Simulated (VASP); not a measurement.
Data:

```
CELL_PARAMETERS angstrom
     -2.70274     2.70274     5.32829
      2.70274    -2.70274     5.32829
      2.70274     2.70274    -5.32829
ATOMIC_POSITIONS crystal
  Zn 0.75000 0.25000 0.50000
  Zn 0.00000 0.00000 0.00000
  Ge 0.25000 0.75000 0.50000
  Ge 0.50000 0.50000 0.00000
  P  0.12956 0.62500 0.00456
  P  0.37500 0.37956 0.50456
  P  0.62044 0.12500 0.99544
  P  0.87500 0.87044 0.49544
```

Calculation: PBE GGA, VASP's PBE PAW potentials (set 64) (plane waves; VASP 6.6.1). Run with 300 eV cut-off, 5×5×5 Γ-centred mesh, Fermi-Dirac smearing of 0.020 eV, potentials Zn Ge_d P.

At this cut-off the stress carries a Pulay error, which pulls relaxed volumes low.

Q: Give the stress tensor in GPa (positive for a compressed cell).

A: 
```
3.91  0.00  0.00
0.00  3.91  0.00
0.00  0.00  3.81
```
The pressure is its mean diagonal, 3.88 GPa.

The structure comes from a computed database's ZnGeP2 entry; how it stands against other phases isn't given here. The cell was not relaxed at this level.
